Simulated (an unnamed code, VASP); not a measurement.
**PtS2: VASP beside the unnamed code**

Aim: how closely do two programs agree when they are given the same cell, functional and k mesh? The cell is taken from a series of runs on this material, whose earlier steps may have relaxed, scaled, displaced or heated it; both programs get it as it stands.

Program: the unnamed code. Level of theory: plane waves, with VASP 6.6.1 beside it; PBEsol. Results are calculated unless marked as measured.

### 1. Set-up

The cell holds 3 atoms: 1 Pt and 2 S. Cell: a = 3.536 Å, b = 3.457 Å, c = 29.504 Å, α = 90.0°, β = 90.0°, γ = 120.8°. Vacuum lies along c.

Structure file:

```cif
data_structure
_symmetry_space_group_name_H-M 'P 1'
_symmetry_Int_Tables_number 1
_cell_length_a 3.5358
_cell_length_b 3.4566
_cell_length_c 29.5040
_cell_angle_alpha 90.000
_cell_angle_beta 90.000
_cell_angle_gamma 120.761
_cell_volume 309.86
loop_
_atom_site_label
_atom_site_type_symbol
_atom_site_fract_x
_atom_site_fract_y
_atom_site_fract_z
_atom_site_occupancy
Pt1 Pt 0.00000 0.00000 0.33894 1
S2 S 0.33696 0.67392 0.38126 1
S3 S 0.66304 0.32608 0.29662 1
```

### 2. The unnamed code: zone-centre phonons, PBEsol, pair 1

The unnamed code runs on its PAW soft_1 files.

Second derivatives magnify differences that forces hide, and they need a tight electronic threshold.

input.yaml

```yaml
crystal:
  lattice:
    - [3.5358486852, 0.0, 0.0]
    - [-1.7679243426, 2.9702707416, 0.0]
    - [0.0, 0.0, 29.504]
  atoms:
    - { symbol: Pt, position: [0.0, 0.0, 0.3389370933] }
    - { symbol: S, position: [0.3369612456, 0.6739224912, 0.3812561067] }
    - { symbol: S, position: [0.6630387544, 0.3260775088, 0.2966180799] }
  periodic: [true, true, false]
kpoints:
  mp_grid: { grid: [9, 9, 1] }
hamiltonian:
  xc: pbesol
  pseudopotentials: { kind: paw, paw: { folder: soft_1 }, xc_functional: pbe }
scf:
  occupations: { method: fixed }
output:
  eigenvalues: true
phonons:
  method: dfpt
```

Run with:

```sh
> dft run input.yaml --threads 4 --pin off --max-ram 16384MiB --backend cpu --events-out ev --progress --plain --runs-dir out
```

Numbers of over 12 decimals in the logs are rounded to 6 here.

The program printed:

```text
Warning: crystal.symmetry: narrowed to the stabiliser of the run's FFT grids — unitary ops 4 → 2. A phonons.method: dfpt run fills in the rows of the dynamical matrix that it does not solve by its symmetry operations, which is exact only for operations that map its FFT grids onto themselves: filled in by any other, the frequencies could depend on the order in which like atoms are typed, or, by more than the grids' own error, on where the crystal sits among the grids' points. Excluded: 2 operations. The run can therefore solve more perturbations, solve them on more k-points, or both, and cost more. [rest of the remark cut]
Engine: dft, aarch64-unknown-linux-gnu
Pseudopotentials: kind: paw
Pseudopotential: Pt, paw, valence charge 18, recommended cutoff 420 eV (normal), soft_1/Pt.paw
Pseudopotential: S, paw, valence charge 6, recommended cutoff 420 eV (normal), soft_1/S.paw
Functional definition: PBEsol
  exchange = pbesol_x
  correlation = pbesol_c
Crystal: 3 atoms, lattice volume = 309.864 Å³
Basis set: ecut = 420 eV, 6023 PW (Γ), exchange–correlation on 48×48×400 points (8 copies of the dense FFT grid, shifted against one another)
Bands: 19, of which v1, the nominal top of the filled ones, is band 15 counted from 1 (14 counted from 0)
Symmetry: 4 space group operations
k-points: 25 of 81 (irreducible under 2 space group operations, time reversal used)
Non-local potential: Pt, projectors of the file, l = 0: 3, l = 1: 2, l = 2: 2, l = 3: 1
Non-local potential: S, projectors of the file, l = 0: 2, l = 1: 2, l = 2: 1
PAW form: soft (Blöchl's): semilocal exchange-correlation on the pseudo side does not see the compensation charge
PAW frozen core: Pt, regenerated for the run's functional, and the local potential with it (the file was generated under x = pbe(κ = 0.804, μ = 0.219515), c = pbe(β = 0.066725))
PAW frozen core: S, regenerated for the run's functional, and the local potential with it (the file was generated under x = pbe(κ = 0.804, μ = 0.219515), c = pbe(β = 0.066725))
PAW one-centre angular grid: Pt, 590 points (default); XC on 64 Gauss nodes
PAW one-centre angular grid: S, 110 points (default); XC on 64 Gauss nodes
Initial density: superposition of atomic densities (neutral atoms: chi_scale 0, normalization atom)
Initial wavefunctions: pseudopotential atomic-orbital guess
Functional: x = pbesol(κ = 0.804, μ = 0.123457), c = pbesol(β = 0.046)
SCF iter   1: F=—  HF=-14157.690228 eV  |F-HF|=—  |Δ(HF+E_count)|=         —  Δρ=4.24e-2  dr2=6.51e0  ethr=3.10e-3  ⟨swp⟩=7.7  Hψ=3133  notcnv=0  defer=49
preconditioner: auto → none  [insulator: Δε(μ)=1.792 eV  Ē_g=9.450 eV  n_scr=16 (ndim 8)  ℏωp=9.9 eV  f_vac=0.783  ε∞_Penn≈2.1]
SCF iter   2: F=—  HF=-14158.525411 eV  |F-HF|=—  |Δ(HF+E_count)|=   8.35e-1  Δρ=4.06e-2  dr2=1.04e1  ethr=3.10e-3  ⟨swp⟩=5.9  Hψ=1841  notcnv=0  defer=50
SCF iter   3: F=—  HF=-14156.428032 eV  |F-HF|=—  |Δ(HF+E_count)|=    2.10e0  Δρ=1.14e-2  dr2=3.52e-1  ethr=3.10e-3  ⟨swp⟩=4.8  Hψ=1609  notcnv=0  defer=50
SCF iter   4: F=—  HF=-14156.357633 eV  |F-HF|=—  |Δ(HF+E_count)|=   7.04e-2  Δρ=2.53e-3  dr2=1.52e-2  ethr=1.17e-3  ⟨swp⟩=3.7  Hψ=1111  notcnv=0  defer=50
SCF iter   5: F=—  HF=-14156.354583 eV  |F-HF|=—  |Δ(HF+E_count)|=   3.05e-3  Δρ=4.01e-4  dr2=5.71e-4  ethr=5.05e-5  ⟨swp⟩=4.0  Hψ=1185  notcnv=0  defer=50
SCF iter   6: F=—  HF=-14156.354473 eV  |F-HF|=—  |Δ(HF+E_count)|=   1.10e-4  Δρ=1.12e-4  dr2=7.52e-5  ethr=1.90e-6  ⟨swp⟩=3.6  Hψ=1158  notcnv=0  defer=50
SCF iter   7: F=—  HF=-14156.354459 eV  |F-HF|=—  |Δ(HF+E_count)|=   1.45e-5  Δρ=3.38e-5  dr2=5.13e-6  ethr=2.51e-7  ⟨swp⟩=3.2  Hψ=914  notcnv=0  defer=50
SCF iter   8: F=—  HF=-14156.354460 eV  |F-HF|=—  |Δ(HF+E_count)|=   1.16e-6  Δρ=4.26e-6  dr2=6.15e-8  ethr=1.71e-8  ⟨swp⟩=3.3  Hψ=1023  notcnv=0  defer=50
SCF iter   9: F=—  HF=-14156.354425 eV  |F-HF|=—  |Δ(HF+E_count)|=   3.44e-5  Δρ=8.77e-7  dr2=1.19e-9  ethr=2.05e-10  ⟨swp⟩=4.0  Hψ=1258  notcnv=0  defer=50
SCF iter  10: F=—  HF=-14156.354425 eV  |F-HF|=—  |Δ(HF+E_count)|=  3.00e-10  Δρ=1.69e-7  dr2=1.22e-10  ethr=1.00e-12  ⟨swp⟩=28.6  Hψ=7067  notcnv=0
SCF iter  11: F=-14156.354425 eV  HF=-14156.354425 eV  |F-HF|=7.82e-11  |Δ(HF+E_count)|=  5.46e-12  Δρ=8.53e-8  dr2=3.82e-11  ethr=1.00e-12  ⟨swp⟩=10.0  Hψ=3124  notcnv=0
SCF 1 converged in 11 iterations: F = -14156.354425 eV  dr2 = 3.82e-11
  greatest PAW one-centre occupation: 1.000 electrons in one spin orbital (limit 2), on the Pt atom at site 0 (counted from 0), in its partial waves of l = 0
DFPT response loops at Γ: preconditioner auto → none (the input reference at scf.mixing.eps_inf says where Resta's filter doesn't serve); β = 0.50; Broyden in place of MSR1
SCF converged after 11 iterations
Free energy (F): -14156.354425 eV
Harris-Foulkes:  -14156.354425 eV  (|F-HF|=7.82e-11)
Internal energy: -14156.354425 eV  (E = F + TS)
E sigma→0 (E₀):  -14156.354425 eV
Fermi energy:    -6.307947 eV
--- Per-component energies (eV) ---
  E_band       = -811.503451
  E_kinetic    = 807.103718
  E_local      = -51227.765466  (includes V_loc(G=0)·N_el)
  E_nonlocal   = 275.765685
  E_hartree    = 25054.284804
  E_xc         = -406.841823
  E_vxc        = -435.791006  (∫ρ·V_xc dr)
  E_paw        = -10530.157918  (= ΣΔE_a)
  E_vpaw       = -339.387704  (= ΣTr[D̂ρ^β])
  E_aug_tail   = 0.001111  (compensation charges beyond the density's cutoff)
  E_ewald      = 21870.844533
  E_core_change = 0.410930  (= ΣΔE_core)
  E_smearing   = -0.000000  (= −TS)
  E_closure    = 0.000000  (closes the sum)
  Σ components = -14156.354425   (vs F -14156.354425, Δ=0.00e0)
--- Band table (eV; the first three rows and the last of 25) ---
  k-point 0: bands = [... 11 lower, -7.2373, -7.1626, -6.6343, -6.4121, -2.9753, -2.9670, -0.7990, -0.6040]
  k-point 1: bands = [... 11 lower, -7.7501, -6.8971, -6.5573, -6.3079, -3.7030, -3.1851, -0.4472, -0.2366]
  k-point 2: bands = [... 11 lower, -8.3223, -6.6900, -6.6406, -6.3798, -4.4786, -3.4431, 0.1070, 0.3563]
  k-point 24: bands = [... 11 lower, -8.5285, -7.9375, -7.4931, -6.4431, -4.4320, -3.7266, 0.6686, 1.1343]
--- Phonons (Γ-DFPT): 9 representative perturbations + reference, on 25 of 81 k-points (Σ response iterations 44) ---
  ASR residual: 3.433e-4 → 0.000e0 eV/Å²; symmetrization residual: 6.036e-6 eV/Å²
  The last average, over the group as it would stand without the narrowing to the FFT grids, took up to 2.271e-6 eV/Å² of the zone centre's force constants
  ASR residual per site (eV/Å²): 3.43e-4 7.76e-5 7.99e-5
  Γ frequencies (cm⁻¹): 0.00 0.00 0.00 299.50 304.13 324.77 325.15 334.37 341.49
  non-analytic LO–TO correction: not included (Born effective charges unavailable; polar crystals: no LO–TO splitting at Γ)
```

The job ended after 40 s (4 threads of Arm Neoverse V2, shared host; peak memory 0.93 GiB).

Reading the cycles: dr2 is the Hartree energy of the density residual (eV), the measure of convergence; HF is the Harris–Foulkes estimate of the energy, which meets the free energy F at convergence.

(Continued in part 2 of 3.)

[Lines on the potential files, build, host, timing and source positions are cut from VASP's logs without a mark.]

[Logs are printed without paths, hosts, clocks, repeated set-up lines and the standing remarks that a program may print on its own settings, such as how far it seeks lower states.]

[Hosts, paths, dates, database ids (printed as entryN), source tags and the programs' standing remarks are cut or masked in the printed files.]

[VASP runs that did not converge can be left out without a line of their own.]
